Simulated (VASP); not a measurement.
Method: PBE GGA with D3 dispersion (Becke-Johnson damping), VASP's PBE PAW potentials (set 64) (plane waves; VASP).

Input for VASP

**KPOINTS**
```
Automatic mesh
0
G
8 8 8
```

### INCAR
```
# general
SYSTEM  = Mg2Sn
PREC    = Accurate
ENCUT   = 520
LREAL   = F
LASPH   = T   # aspherical one-centre terms

# electronic loop
EDIFF   = 1E-7   # SCF stop (eV)
NELM    = 100
ALGO    = Normal   # blocked Davidson
LMAXMIX = 4

# smearing
ISMEAR  = 1   # Methfessel-Paxton
SIGMA   = 0.1

# functional
GGA     = PE
IVDW    = 12   # D3, Becke-Johnson

# ions
ISIF    = 2   # forces and stress, cell fixed

# output
LWAVE   = F
LCHARG  = F
```

POSCAR:
```
Mg2Sn
1
    0.0000000000     3.2852596589     3.2852596589
    3.2852596589     0.0000000000     3.2852596589
    3.2852596589     3.2852596589     0.0000000000
Mg Sn
2 1
Direct
  0.2500000000   0.2500000000   0.2500000000
  0.7500000000   0.7500000000   0.7500000000
  1.0000000000   1.0000000000   1.0000000000
```

POTCAR, in this order: Mg Sn_d (PBE.64 set). Program: vasp_std.

Output

### OUTCAR
```
 ion  position               nearest neighbor table
   1  0.250  0.250  0.250-   3 2.85   3 2.85   3 2.85   3 2.85   2 3.29   2 3.29   2 3.29   2 3.29
                             2 3.29   2 3.29
   2  0.750  0.750  0.750-   3 2.85   3 2.85   3 2.85   3 2.85   1 3.29   1 3.29   1 3.29   1 3.29
                             1 3.29   1 3.29
   3  0.000  0.000  0.000-   2 2.85   2 2.85   2 2.85   1 2.85   2 2.85   1 2.85   1 2.85   1 2.85
  LATTYP: Found a face centered cubic cell.
 ALAT       =     6.5705193178
 Subroutine PRICEL returns:
 Original cell was already a primitive cell.
 Subroutine GETGRP returns: Found 48 space group operations
The static configuration has the point symmetry O_h .
The dynamic configuration has the point symmetry O_h .
 Subroutine INISYM returns: Found 48 space group operations
 Subroutine IBZKPT returns following result:
 Found     29 irreducible k-points:

 Following reciprocal coordinates:
            Coordinates               Weight
  0.000000  0.000000  0.000000      1.000000
  0.125000  0.000000  0.000000      8.000000
  0.250000  0.000000  0.000000      8.000000
  0.375000  0.000000  0.000000      8.000000
  0.500000  0.000000  0.000000      4.000000
  0.125000  0.125000  0.000000      6.000000
  0.250000  0.125000  0.000000     24.000000
  0.375000  0.125000  0.000000     24.000000
  0.500000  0.125000  0.000000     24.000000
 -0.375000  0.125000  0.000000     24.000000
 -0.250000  0.125000  0.000000     24.000000
 -0.125000  0.125000  0.000000     12.000000
  0.250000  0.250000  0.000000      6.000000
  0.375000  0.250000  0.000000     24.000000
  0.500000  0.250000  0.000000     24.000000
 -0.375000  0.250000  0.000000     24.000000
 -0.250000  0.250000  0.000000     12.000000
  0.375000  0.375000  0.000000      6.000000
  0.500000  0.375000  0.000000     24.000000
 -0.375000  0.375000  0.000000     12.000000
  0.500000  0.500000  0.000000      3.000000
...
```

**OSZICAR**
```
       N       E                     dE             d eps       ncg     rms          rms(c)
DAV:   1     0.922890762129E+02    0.92289E+02   -0.86179E+03   754   0.146E+03
DAV:   2    -0.108645139150E+00   -0.92398E+02   -0.90460E+02   769   0.326E+02
DAV:   3    -0.740454922300E+01   -0.72959E+01   -0.71612E+01   944   0.858E+01
DAV:   4    -0.758223936565E+01   -0.17769E+00   -0.17764E+00   874   0.147E+01
DAV:   5    -0.758926489997E+01   -0.70255E-02   -0.70254E-02  1078   0.279E+00    0.345E+00
DAV:   6    -0.736717930277E+01    0.22209E+00   -0.22926E-01   909   0.219E+00    0.198E+00
DAV:   7    -0.730179846411E+01    0.65381E-01   -0.21222E-01   879   0.327E+00    0.455E-01
DAV:   8    -0.730304530462E+01   -0.12468E-02   -0.13288E-02   904   0.155E+00    0.168E-01
DAV:   9    -0.730328039932E+01   -0.23509E-03   -0.96757E-04   909   0.419E-01    0.297E-02
DAV:  10    -0.730328017279E+01    0.22653E-06   -0.10168E-04   875   0.647E-02    0.963E-03
DAV:  11    -0.730328719276E+01   -0.70200E-05   -0.20506E-05   824   0.420E-02    0.560E-03
DAV:  12    -0.730328724282E+01   -0.50059E-07   -0.44015E-07  1020   0.898E-03
   1 F= -.82741510E+01 E0= -.82742600E+01  d E =0.326883E-03
```

### OUTCAR
```
------------------------ aborting loop because EDIFF is reached ----------------------------------------
 Edisp (eV)   -0.97086
  FORCE on cell =-STRESS in cart. coord.  units (eV):
  Direction    XX          YY          ZZ          XY          YZ          ZX
  --------------------------------------------------------------------------------------
  Total       1.40551     1.40551     1.40551     0.00000     0.00000    -0.00000
  in kB      31.75444    31.75444    31.75444     0.00000     0.00000    -0.00000
  external pressure =       31.75 kB  Pullay stress =        0.00 kB
  volume of cell :       70.92
      direct lattice vectors                 reciprocal lattice vectors
     0.000000000  3.285259659  3.285259659    -0.152194971  0.152194971  0.152194971
     3.285259659  0.000000000  3.285259659     0.152194971 -0.152194971  0.152194971
     3.285259659  3.285259659  0.000000000     0.152194971  0.152194971 -0.152194971
  FREE ENERGIE OF THE ION-ELECTRON SYSTEM (eV)
  ---------------------------------------------------
  free  energy   TOTEN  =        -8.2741510496 eV

  energy  without entropy=       -8.2744779321  energy(sigma->0) =       -8.27426001
```
(Selected blocks of OUTCAR.)

The compound is Mg2Sn in the antifluorite structure. This cell is one point of a volume scan, at 0.94 of the reference volume.
